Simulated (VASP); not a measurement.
Data:

```
CELL_PARAMETERS angstrom
      0.00000     3.01000     3.01000
      3.01000     0.00000     3.01000
      3.01000     3.01000     0.00000
ATOMIC_POSITIONS crystal
  Sr 0.00000 0.00000 0.00000
  S  0.50000 0.50000 0.50000
```

Computed with PBE GGA, VASP's PBE PAW potentials (set 64) (plane waves; VASP 6.6.1). Run with 400 eV cut-off, 7×7×7 Γ-centred mesh, Gaussian smearing of 0.050 eV, potentials Sr_sv S.

Q: Estimate the energy per atom (σ→0), pressure.

A: 
```
Item                           Result
---------------------  --------------
energy per atom (σ→0)  -5.028 eV/atom
pressure                     1.07 GPa
```

Total energies compare only between runs with the same potentials, cut-off and functional.

The compound is SrS in the rock salt structure. The cell was not relaxed at this level. The run is one of a series of settings (EDIFF = 1E-8 against the base run), some of them coarse on purpose.
